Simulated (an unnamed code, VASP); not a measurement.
# ZnO (honeycomb ZnO, 1 layer): VASP beside the unnamed code, part 2 of 2

Aim: how closely do two programs agree when they are given the same cell, functional and k mesh? The structure shown is the end of the unnamed-code relaxation below.

VASP 6.6.1 and the unnamed code.

So far: Set-up; the unnamed code: relaxation, PBE.

### Step 3. VASP: single point, PBE

Level of this step: PBE; plane waves and PAW (O, Zn) (VASP).

The same cell, functional, mesh and smearing now go to VASP, with its own data sets.

Lines of VASP's logs that name or quote its potential files are left out.

Contents of INCAR:

```
SYSTEM = ZnO
PREC = Accurate
ENCUT = 600
EDIFF = 1E-06
NELM = 120
ISMEAR = -1
SIGMA = 0.05
LREAL = .FALSE.
ALGO = Normal
GGA = PE
NBANDS = 15
LORBIT = 11
LWAVE = .FALSE.
LCHARG = .FALSE.
ISIF = 2
LDIPOL = .TRUE.
IDIPOL = 3
DIPOL = 0.5 0.5 0.5
LVHAR = .TRUE.
LASPH = .TRUE.
GGA_COMPAT = .FALSE.
EFERMI = MIDGAP
NELMDL = -8
```

Contents of POSCAR:

```
ZnO
1.0
    3.2776561345      0.0000000000      0.0000000000
   -1.6388280673      2.8385334774      0.0000000000
    0.0000000000      0.0000000000     17.0000000000
O Zn
1 1
Direct
    0.6666666667      0.3333333333      0.4999999587
    0.3333333333      0.6666666667      0.5000000413
```

Contents of KPOINTS:

```
Automatic mesh
0
Gamma
12 12 1
0 0 0
```

Potentials, in the order of the species: O and Zn (PBE family, release 64).

Started as:

```bash
$ mpirun -np 1 vasp_std
```

Numbers of over 12 decimals in the logs are rounded to 6 here.

The log of the run:

```text
[banner, memory and clock lines left out]
running    1 mpi-ranks, on    1 nodes
 distrk:  each k-point on    1 cores,    1 groups
 distr:  one band on    1 cores,    1 groups

 POSCAR found type information on POSCAR O Zn
 POSCAR found :  2 types and       2 ions
 LDA part: xc-table for (Slater+PW92), standard interpolation
 POSCAR, INCAR and KPOINTS ok, starting setup
 FFT: planning ... GRIDC
 FFT: planning ... GRID_SOFT
 FFT: planning ... GRID
 WAVECAR not read
 entering main loop
       N       E                     dE             d eps       ncg     rms          rms(c)
DAV:   1     0.123401635835E+03    0.12340E+03   -0.79195E+03   570   0.108E+03
DAV:   2     0.889672213688E+01   -0.11450E+03   -0.10569E+03   675   0.237E+02
DAV:   3    -0.102842072669E+02   -0.19181E+02   -0.19028E+02   674   0.966E+01
DAV:   4    -0.106169959046E+02   -0.33279E+00   -0.33255E+00   661   0.150E+01
DAV:   5    -0.106190806922E+02   -0.20848E-02   -0.20847E-02   675   0.112E+00
DAV:   6    -0.106191015922E+02   -0.20900E-04   -0.20900E-04   696   0.114E-01
DAV:   7    -0.106191019006E+02   -0.30836E-06   -0.30833E-06   634   0.135E-02
DAV:   8    -0.106191019088E+02   -0.82555E-08   -0.82283E-08   509   0.271E-03    0.114E+01
DAV:   9    -0.846828265299E+01    0.21508E+01   -0.69525E+00   868   0.626E+01    0.658E+00
DAV:  10    -0.851912852155E+01   -0.50846E-01   -0.12983E+00   570   0.136E+01    0.393E+00
DAV:  11    -0.851209984182E+01    0.70287E-02   -0.40175E-01   731   0.611E+00    0.120E+00
DAV:  12    -0.848015151564E+01    0.31948E-01   -0.10267E-01   834   0.497E+00    0.177E-01
DAV:  13    -0.848163592757E+01   -0.14844E-02   -0.16212E-02   619   0.964E-01    0.130E-01
DAV:  14    -0.848118938581E+01    0.44654E-03   -0.59863E-04   619   0.232E-01    0.508E-02
[...]
DAV:  18    -0.848135170796E+01   -0.19195E-03   -0.33834E-05   584   0.421E-02    0.558E-03
DAV:  19    -0.848145438302E+01   -0.10268E-03   -0.14958E-05   626   0.343E-02    0.782E-03
DAV:  20    -0.848153754225E+01   -0.83159E-04   -0.73914E-06   612   0.275E-02    0.344E-03
DAV:  21    -0.848155740155E+01   -0.19859E-04   -0.36737E-06   678   0.314E-02    0.382E-03
DAV:  22    -0.848157290389E+01   -0.15502E-04   -0.16754E-06   527   0.154E-02    0.819E-04
DAV:  23    -0.848157694075E+01   -0.40369E-05   -0.25995E-07   439   0.408E-03    0.670E-04
DAV:  24    -0.848157796010E+01   -0.10193E-05   -0.73827E-08   460   0.247E-03    0.152E-04
DAV:  25    -0.848157812144E+01   -0.16135E-06   -0.11239E-08   446   0.863E-04
   1 F= -.84815781E+01 E0= -.84815781E+01  d E =-.250260E-08
```

From OUTCAR (step 3):

```text
ion  position               nearest neighbor table
   1  0.667  0.333  0.500-   2 1.89   2 1.89   2 1.89
   2  0.333  0.667  0.500-   1 1.89   1 1.89   1 1.89

  LATTYP: Found a hexagonal cell.
 ALAT       =     3.2776561345
 C/A-ratio  =     5.1866331617

 Subroutine GETGRP returns: Found 12 space group operations
 (whereof 12 operations were pure point group operations)

The static configuration has the point symmetry D_3h.

 Found     19 irreducible k-points:

   k-points           NKPTS =     19   k-points in BZ     NKDIM =     19   number of bands    NBANDS=     15

   dimension x,y,z NGX =    28 NGY =   28 NGZ =  140
   dimension x,y,z NGXF=    56 NGYF=   56 NGZF=  280

   ENCUT  =  600.0 eV  44.10 Ry    6.64 a.u.   6.55  6.55 33.95*2*pi/ulx,y,z

   NELECT =      18.0000    total number of electrons

 k-points in reciprocal lattice and weights: Automatic mesh
   0.00000000  0.00000000  0.00000000       0.007
   0.08333333  0.00000000  0.00000000       0.042
   0.16666667  0.00000000  0.00000000       0.042
   0.25000000  0.00000000  0.00000000       0.042
   0.33333333  0.00000000  0.00000000       0.042
   0.41666667  0.00000000  0.00000000       0.042
   0.50000000  0.00000000  0.00000000       0.021
   0.08333333  0.08333333  0.00000000       0.042
   0.16666667  0.08333333  0.00000000       0.083
[...]
0.33333333  0.25000000  0.00000000       0.083
   0.33333333  0.33333333  0.00000000       0.014

 dipolmoment           0.000000      0.000000      0.000001 electrons x Angstroem

 average (electrostatic) potential at core
       1 -78.4193       2 -41.5782

 E-fermi :  -3.3889

 k-point     1 :       0.0000    0.0000    0.0000
  band No.  band energies     occupation
    ...
      5      -8.9946      2.00000
      6      -8.9946      2.00000
      7      -6.7818      2.00000
      8      -4.2419      2.00000
      9      -4.2419      2.00000
     10      -2.5839      0.00000
     11       0.2270      0.00000
     12       0.8593      0.00000
     13       1.8084      0.00000
     14       2.0302      0.00000
    ...

 k-point     2 :       0.0833    0.0000    0.0000
  band No.  band energies     occupation
    ...
      5      -9.0237      2.00000
      6      -8.9974      2.00000
      7      -6.6643      2.00000
      8      -4.6421      2.00000
      9      -4.3607      2.00000
     10      -2.1870      0.00000
     11       0.3121      0.00000
     12       0.9985      0.00000
     13       1.9515      0.00000
     14       2.1309      0.00000
    ...

 k-point     3 :       0.1667    0.0000    0.0000
  band No.  band energies     occupation
    ...
      5      -9.0049      2.00000
      6      -8.9978      2.00000
      7      -6.3579      2.00000
      8      -5.4164      2.00000
      9      -4.6848      2.00000
     10      -1.4144      0.00000
     11       0.5557      0.00000
     12       1.4098      0.00000
     13       2.3735      0.00000
     14       2.4342      0.00000
    ...

  Total        0.2134943      0.2134943     -0.0476218     -0.0000000      0.0000000      0.0000000
  in kB        2.1626710      2.1626710     -0.4824035     -0.0000000      0.0000000      0.0000000
  external PRESSURE =       1.2809795 kB  Pullay stress =       0.0000000 kB

  energy-cutoff  :      600.00
  volume of cell :      158.16
      direct lattice vectors                 reciprocal lattice vectors
     3.277656134  0.000000000  0.000000000     0.305096068  0.176147297  0.000000000
    -1.638828067  2.838533477  0.000000000     0.000000000  0.352294594  0.000000000
     0.000000000  0.000000000 17.000000000     0.000000000  0.000000000  0.058823529

 POSITION                                       TOTAL-FORCE (eV/Angst)
 -----------------------------------------------------------------------------------
      1.63883      0.94618      8.50000        -0.000000     -0.000000      0.000000
     -0.00000      1.89236      8.50000         0.000000      0.000000      0.000000
 -----------------------------------------------------------------------------------
    total drift:                               -0.000003      0.000002      0.000934

  FREE ENERGIE OF THE ION-ELECTRON SYSTEM (eV)
  ---------------------------------------------------
  free  energy   TOTEN  =        -8.4815781214 eV

  energy  without entropy=       -8.4815781189  energy(sigma->0) =       -8.48157812

 vacuum level on the upper side and lower side of the slab         0.953         0.953

 total charge
# of ion       s       p       d       tot
------------------------------------------
    1        1.540   3.456   0.000   4.996
    2        0.501   0.481   9.880  10.861
--------------------------------------------------
tot          2.041   3.937   9.880  15.857

[... 3 further parts left out ...]
```

### Step 4. Differences

Known differences besides the potentials themselves: the cutoff is 420 eV in the unnamed code and 600 eV in VASP; the unnamed code's pressure holds a Pulay correction, VASP's none. Total energies have different zeros and are not compared.

Compared:

| quantity | unnamed code | VASP | difference |
| --- | --- | --- | --- |
| pressure (GPa) | 0.00 | 0.13 | -0.13 |
| gap on the k mesh (eV) | 1.656 | 1.658 | -0.002 |

A gap on the mesh is an upper bound, since the band edges may lie between its points. Where the cell holds vacuum, a pressure given here is an average over it and none of the material.

### Step 5. Summary of results

```yaml
difference_in_gap_on_the_k_mesh_single_point_pbe: -0.0016 eV
```

In words: The difference in gap on the k mesh is -0.0016 eV (single point, PBE), within the 0.08 eV picked in this series as the mark of a large difference. Such differences can come from data sets, numerical settings and the points named under the comparisons, not from the functional's error against experiment.

[Lines on the potential files, build, host, timing and source positions are cut from VASP's logs without a mark.]

[Logs are printed without paths, hosts, clocks, repeated set-up lines and the standing remarks that a program may print on its own settings, such as how far it seeks lower states.]

[Hosts, paths, dates, database ids (printed as entryN), source tags and the programs' standing remarks are cut or masked in the printed files.]

[VASP runs that did not converge can be left out without a line of their own.]
